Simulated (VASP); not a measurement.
Input:

```
CELL_PARAMETERS angstrom
      5.30076     0.00000     0.00000
      0.00000     5.30076     0.00000
      0.00000     0.00000     5.30076
ATOMIC_POSITIONS crystal
  K  0.50000 0.00000 0.00000
  K  0.00000 0.50000 0.00000
  K  0.00000 0.00000 0.50000
  I  0.50000 0.50000 0.50000
  O  0.00000 0.00000 0.00000
```

The numbers are results of r2SCAN meta-GGA, VASP's PBE PAW potentials (set 64) (plane waves; VASP 6.6.1), not measurements. Run with 520 eV cut-off, 5×5×5 Γ-centred mesh, tetrahedra with Blöchl corrections, potentials K_sv I O.

The cores are frozen, which limits the accuracy of field gradients.

Question: Give the principal components of the electric field gradient (V/Å²) and the asymmetry η at each nucleus.

Answer: 
```
atom   Vxx   Vyy    Vzz     η
----  ----  ----  -----  ----
K1    40.8  40.8  -81.7  0.00
K2    40.8  40.8  -81.7  0.00
K3    40.8  40.8  -81.7  0.00
I4     0.0   0.0    0.0     -
O5     0.0   0.0    0.0     -
```

The structure comes from a computed database's K3IO entry (Pm-3m); how it stands against other phases isn't given here. It was relaxed first.
